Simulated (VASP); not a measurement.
These are r2SCAN meta-GGA, VASP's PBE PAW potentials (set 64) (plane waves; VASP) values and carry that method's errors.

Gaps are without spin-orbit coupling.

```
Item                                                   Value
---------------------------------------------  -------------
volume per atom                                11.46 Å³/atom
band gap (over mesh and band path)                   5.36 eV
smallest direct gap (over mesh and band path)        5.85 eV
```

### Question
Which relaxed crystal gives these values?
(A) CuI, P6_3mc (186)
(B) GeTe4Pb3, P4/mmm (123)
(C) BAsO4, I-4 (82)
(D) SiO2, R-3 (148)

### Answer
C, BAsO4, I-4 (82)
